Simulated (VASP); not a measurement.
# Rb2As: equation of state with PBE

Crystal: Rb2As.

```
Rb As
1.0
     4.11950    0.00000    0.00000
     0.00000    4.11950    0.00000
     0.00000    0.00000    8.11878
Rb As
2 1
Cartesian
  2.0598 2.0598 6.2369
  2.0598 2.0598 1.8819
  0.0000 0.0000 0.0000
```

The cell was built by a generator and needn't be a form met in nature.

- Program: VASP 6.6.1
- Task: equation of state
- Functional: PBE
- Potentials or basis: VASP PAW PBE potentials, release 64 (Rb_sv, As)
- Cutoff: 520 eV
- k mesh: 7 × 7 × 4
- Occupations: fermi-dirac, width 0.05 eV
- Spin: no spin polarisation

```
Equilibrium volume                        : 49.07 Å³/atom (rough: see the caveat)
Bulk modulus at fixed shape and positions : 10.8 GPa (rough)
```

Energy against volume, from the lowest point:
```tsv
volume (Å³/atom)	energy (meV/atom)
43.170	29.66
44.089	20.36
45.007	13.03
45.926	7.49
46.845	3.57
47.763	1.12
48.682	0.00
```

All runs of the series together: 18 min on 1 thread of Intel(R) Xeon(R) Platinum 8175M CPU @ 2.50GHz (Skylake/Cascade Lake), on a shared host.

Caveat: the minimum lies near or beyond the end of the volumes run; the cell was scaled at fixed shape and fractional positions, which overstates the stiffness of a crystal with free parameters, most of all of layers and chains.
